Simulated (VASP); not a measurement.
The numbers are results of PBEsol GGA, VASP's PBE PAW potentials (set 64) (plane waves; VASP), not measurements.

A VASP calculation is set up with these files.

**POSCAR**
```
ZnF2
1
    4.7138815176     0.0000000000     0.0000000000
    0.0000000000     4.7138815176     0.0000000000
    0.0000000000     0.0000000000     3.1398455168
Zn F
2 4
Direct
  1.0000000000   1.0000000000   0.0000000000
  0.5000000000   0.5000000000   0.5000000000
  0.3031691143   0.3031691143   0.0000000000
  0.8031691143   0.1968308857   0.5000000000
  0.1968308857   0.8031691143   0.5000000000
  0.6968308857   0.6968308857   1.0000000000
```

### KPOINTS
```
kpoints
0
Gamma
4 4 6
```

**INCAR**
```
! general
SYSTEM   =  ZnF2
PREC     =  Accurate
ENCUT    =  520
LREAL    =  .FALSE.
LASPH    =  .TRUE.   ! aspherical one-centre terms

! electronic loop
EDIFF    =  1E-6   ! SCF stop (eV)
NELM     =  100
ALGO     =  Normal
LMAXMIX  =  4   ! l cut-off of mixed one-centre charges

! smearing
ISMEAR   =  0   ! Gaussian
SIGMA    =  0.05   ! width (eV)

! functional
GGA      =  PS   ! PBEsol

! ions
IBRION   =  2   ! conjugate gradients
NSW      =  60   ! most ionic steps
ISIF     =  3   ! ions, shape and volume
EDIFFG   =  -0.02   ! ionic stop

! output
LWAVE    =  .FALSE.
LCHARG   =  .FALSE.
```

POTCAR, in this order: Zn F (PBE.64 set). Program: vasp_std.

The resulting files:

**OUTCAR**
```
 ion  position               nearest neighbor table
   1  0.000  0.000  0.000-   3 2.02   6 2.02   5 2.05   4 2.05   4 2.05   5 2.05
   2  0.500  0.500  0.500-   4 2.02   5 2.02   3 2.05   6 2.05   3 2.05   6 2.05
   3  0.303  0.303  0.000-   1 2.02   2 2.05   2 2.05
   4  0.803  0.197  0.500-   2 2.02   1 2.05   1 2.05
   5  0.197  0.803  0.500-   2 2.02   1 2.05   1 2.05
   6  0.697  0.697  0.000-   1 2.02   2 2.05   2 2.05
  LATTYP: Found a simple tetragonal cell.
 ALAT       =     4.7138815176
 C/A-ratio  =     0.6660849461
 Subroutine PRICEL returns:
 Original cell was already a primitive cell.
 Subroutine GETGRP returns: Found 16 space group operations
The static configuration has the point symmetry D_2h.
 The point group associated with its full space group is D_4h.
The dynamic configuration has the point symmetry D_2h.
 Subroutine INISYM returns: Found 16 space group operations
 Subroutine IBZKPT returns following result:
 Found     24 irreducible k-points:

 Following reciprocal coordinates:
            Coordinates               Weight
  0.000000  0.000000  0.000000      1.000000
  0.250000  0.000000  0.000000      4.000000
  0.500000  0.000000  0.000000      2.000000
  0.250000  0.250000  0.000000      4.000000
  0.500000  0.250000  0.000000      4.000000
  0.500000  0.500000  0.000000      1.000000
  0.000000  0.000000  0.166667      2.000000
  0.250000  0.000000  0.166667      8.000000
  0.500000  0.000000  0.166667      4.000000
  0.250000  0.250000  0.166667      8.000000
  0.500000  0.250000  0.166667      8.000000
  0.500000  0.500000  0.166667      2.000000
  0.000000  0.000000  0.333333      2.000000
  0.250000  0.000000  0.333333      8.000000
  0.500000  0.000000  0.333333      4.000000
  0.250000  0.250000  0.333333      8.000000
  0.500000  0.250000  0.333333      8.000000
  0.500000  0.500000  0.333333      2.000000
...
```

File OSZICAR:
```
       N       E                     dE             d eps       ncg     rms          rms(c)
DAV:   1     0.596108308794E+03    0.59611E+03   -0.27653E+04  1496   0.229E+03
DAV:   2     0.383601140361E+02   -0.55775E+03   -0.53437E+03  1682   0.534E+02
DAV:   3    -0.256323845008E+02   -0.63992E+02   -0.63644E+02  1712   0.193E+02
DAV:   4    -0.269695612074E+02   -0.13372E+01   -0.13358E+01  1691   0.300E+01
DAV:   5    -0.269821939678E+02   -0.12633E-01   -0.12632E-01  1726   0.282E+00    0.139E+01
DAV:   6    -0.246561287896E+02    0.23261E+01   -0.68208E+00  2362   0.460E+01    0.895E+00
DAV:   7    -0.247510320417E+02   -0.94903E-01   -0.20126E+00  1502   0.100E+01    0.545E+00
DAV:   8    -0.247727970136E+02   -0.21765E-01   -0.72444E-01  2337   0.184E+01    0.188E+00
DAV:   9    -0.247078839001E+02    0.64913E-01   -0.25496E-01  2516   0.159E+01    0.199E-01
DAV:  10    -0.247130057671E+02   -0.51219E-02   -0.54039E-02  1905   0.219E+00    0.227E-01
DAV:  11    -0.247123942967E+02    0.61147E-03   -0.30947E-03  2276   0.121E+00    0.835E-02
DAV:  12    -0.247124578877E+02   -0.63591E-04   -0.13246E-03  1728   0.321E-01    0.348E-02
DAV:  13    -0.247124372228E+02    0.20665E-04   -0.78247E-05  2011   0.121E-01    0.123E-02
DAV:  14    -0.247124368679E+02    0.35487E-06   -0.10714E-05  1899   0.446E-02    0.629E-03
DAV:  15    -0.247124361781E+02    0.68974E-06   -0.19258E-06  1143   0.241E-02
   1 F= -.24712436E+02 E0= -.24712436E+02  d E =-.247124E+02
       N       E                     dE             d eps       ncg     rms          rms(c)
DAV:   1    -0.247174449595E+02   -0.50081E-02   -0.14320E-01  1820   0.459E+00    0.556E-01
DAV:   2    -0.247131243690E+02    0.43206E-02   -0.21041E-02  1737   0.160E+00    0.161E-01
DAV:   3    -0.247127755630E+02    0.34881E-03   -0.47678E-04  1707   0.756E-01    0.896E-02
DAV:   4    -0.247126635443E+02    0.11202E-03   -0.25743E-04  2449   0.278E-01    0.205E-02
DAV:   5    -0.247126636832E+02   -0.13892E-06   -0.62601E-05  1608   0.101E-01    0.571E-03
DAV:   6    -0.247126635478E+02    0.13538E-06   -0.28562E-06  1206   0.456E-02
   2 F= -.24712664E+02 E0= -.24712664E+02  d E =-.227370E-03
       N       E                     dE             d eps       ncg     rms          rms(c)
DAV:   1    -0.247126721333E+02   -0.84501E-05   -0.26526E-04  1827   0.201E-01    0.234E-02
DAV:   2    -0.247126644194E+02    0.77139E-05   -0.37820E-05  1841   0.750E-02    0.699E-03
DAV:   3    -0.247126637462E+02    0.67321E-06   -0.76276E-07   793   0.322E-02
   3 F= -.24712664E+02 E0= -.24712664E+02  d E =-.227568E-03
       N       E                     dE             d eps       ncg     rms          rms(c)
DAV:   1    -0.247126660468E+02   -0.16274E-05   -0.79519E-05  2031   0.113E-01    0.127E-02
DAV:   2    -0.247126638845E+02    0.21623E-05   -0.12494E-05  1550   0.395E-02    0.334E-03
DAV:   3    -0.247126637247E+02    0.15979E-06   -0.22365E-07   765   0.173E-02
   4 F= -.24712664E+02 E0= -.24712664E+02  d E =-.227547E-03
       N       E                     dE             d eps       ncg     rms          rms(c)
DAV:   1    -0.247126799038E+02   -0.16019E-04   -0.64636E-02  1488   0.197E+00    0.103E-01
DAV:   2    -0.247128277771E+02   -0.14787E-03   -0.27192E-03  1719   0.401E-01    0.521E-02
DAV:   3    -0.247127928944E+02    0.34883E-04   -0.28558E-05  1968   0.126E-01    0.275E-02
DAV:   4    -0.247127827800E+02    0.10114E-04   -0.28592E-05  1998   0.582E-02    0.397E-03
DAV:   5    -0.247127832717E+02   -0.49170E-06   -0.64598E-06  1494   0.223E-02
   5 F= -.24712783E+02 E0= -.24712783E+02  d E =-.119547E-03
```

### OUTCAR
```
------------------------ aborting loop because EDIFF is reached ----------------------------------------
  FORCE on cell =-STRESS in cart. coord.  units (eV):
  Direction    XX          YY          ZZ          XY          YZ          ZX
  --------------------------------------------------------------------------------------
  Total       -0.0196946     -0.0196946     -0.0502475      0.0000000      0.0000000      0.0000000
  in kB       -0.4510455     -0.4510455     -1.1507648      0.0000000      0.0000000      0.0000000
  external PRESSURE =      -0.6842852 kB  Pullay stress =       0.0000000 kB
  volume of cell :       69.96
      direct lattice vectors                 reciprocal lattice vectors
     4.720063329  0.000000000  0.000000000     0.211861564 -0.000000000  0.000000000
     0.000000000  4.720063329  0.000000000    -0.000000000  0.211861564  0.000000000
     0.000000000  0.000000000  3.140092773     0.000000000  0.000000000  0.318461928
 POSITION                                       TOTAL-FORCE (eV/Angst)
 -----------------------------------------------------------------------------------
      0.00000      0.00000      3.14009        -0.000000      0.000000      0.000000
      2.36003      2.36003      1.57005        -0.000000      0.000000      0.000000
      1.43295      1.43295      0.00000         0.006738      0.006738     -0.000000
      3.79298      0.92708      1.57005         0.006738     -0.006738      0.000000
      0.92708      3.79298      1.57005        -0.006738      0.006738      0.000000
      3.28711      3.28711      3.14009        -0.006738     -0.006738      0.000000
 -----------------------------------------------------------------------------------
    total drift:                               -0.000000     -0.000000      0.000000
  FREE ENERGIE OF THE ION-ELECTRON SYSTEM (eV)
  ---------------------------------------------------
  free  energy   TOTEN  =       -24.7127832717 eV

  energy  without entropy=      -24.7127832717  energy(sigma->0) =      -24.71278327

 reached required accuracy - stopping structural energy minimisation
```
(Selected blocks of OUTCAR.)

File CONTCAR:
```
ZnF2
   1.00000000000000
     4.7200633293014542    0.0000000000000000    0.0000000000000000
     0.0000000000000000    4.7200633293014542    0.0000000000000000
     0.0000000000000000    0.0000000000000000    3.1400927731021580
  Zn              F
     2     4
Direct
     0.0000000000000000    0.0000000000000000    1.0000000000000000
     0.5000000000000000    0.5000000000000000    0.5000000000000000
     0.3035869626141990    0.3035869626141990    0.0000000000000000
     0.8035869626141989    0.1964130373858010    0.5000000000000000
     0.1964130373858010    0.8035869626141989    0.5000000000000000
     0.6964130373858011    0.6964130373858011    1.0000000000000000
```

### OUTCAR
```
 val. band max:       -1.3394733992   @ k =   0.0000   0.0000   0.0000

 cond. band min:       2.0069669377   @ k =   0.0000   0.0000   0.0000


 Fermi energy:        -1.0721012184

 k-point     1 :       0.0000    0.0000    0.0000
  band No.  band energies     occupation
      1     -23.0604      2.00000
      2     -22.2773      2.00000
      3     -22.2773      2.00000
      4     -22.2458      2.00000
      5      -7.5844      2.00000
      6      -6.6744      2.00000
      7      -5.8954      2.00000
      8      -5.8954      2.00000
      9      -5.8305      2.00000
     10      -4.7067      2.00000
     11      -4.7067      2.00000
     12      -4.5651      2.00000
     13      -4.3991      2.00000
     14      -4.3270      2.00000
     15      -4.2851      2.00000
     16      -4.2851      2.00000
     17      -4.2340      2.00000
     18      -3.8323      2.00000
     19      -3.3722      2.00000
     20      -2.9395      2.00000
     21      -2.8369      2.00000
     22      -2.8369      2.00000
     23      -2.4767      2.00000
     24      -1.6609      2.00000
     25      -1.6609      2.00000
     26      -1.3395      2.00000
     27       2.0070      0.00000
     28       7.8560      0.00000
     29       8.1199      0.00000
     30       8.1199      0.00000
     31      11.9523      0.00000

 k-point     2 :       0.2500    0.0000    0.0000
  band No.  band energies     occupation
      1     -22.9658      2.00000
      2     -22.4513      2.00000
      3     -22.2576      2.00000
      4     -22.1971      2.00000
      5      -7.2919      2.00000
      6      -6.5908      2.00000
      7      -5.8832      2.00000
      8      -5.8751      2.00000
      9      -5.6601      2.00000
     10      -5.2264      2.00000
     11      -5.1937      2.00000
     12      -4.7155      2.00000
     13      -4.5226      2.00000
     14      -4.4440      2.00000
     15      -4.1436      2.00000
     16      -4.0548      2.00000
     17      -3.9584      2.00000
...
```

The compound is ZnF2 in the rutile structure. This run relaxes it. Symmetry was kept, so distortions that lower it aren't found. The start is the result of an earlier pass.
